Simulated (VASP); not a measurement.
A cell of NaBr (rock salt) near equilibrium:

```xyz
2
Lattice="0.0000 3.0091 3.0091 3.0091 0.0000 3.0091 3.0091 3.0091 0.0000" Properties=species:S:1:pos:R:3 pbc="T T T"
Na     0.0000     0.0000     0.0000
Br     3.0091     3.0091     3.0091
```

The numbers are results of PBE GGA, VASP's PBE PAW potentials (set 64) (plane waves; VASP 6.6.1), not measurements.

```
run               ΔE (meV/atom)   σxx   σyy   σzz  largest shear component, with its sign (GPa)  largest force (eV/Å)  gap (eV)
----------------  -------------  ----  ----  ----  --------------------------------------------  --------------------  --------
as it is                    0.0  0.14  0.14  0.14                                          0.00                 0.000      4.09
after one change            0.0  0.14  0.14  0.14                                          0.05                 0.000      4.08
```
Stress is in GPa, positive when the cell is compressed; gaps are those on the k-mesh, and 0.00 means metallic.

**Question.** Which change was made?
(A) biaxial strain of +4.0 % in the yz plane
(B) shear strain γ_xz = -0.5 %
(C) atom 2 (Br) moved by -0.200 Å along z
(D) biaxial strain of -1.0 % in the xz plane

**Answer.** B, shear strain γ_xz = -0.5 %

The compound is NaBr in the rock salt structure.
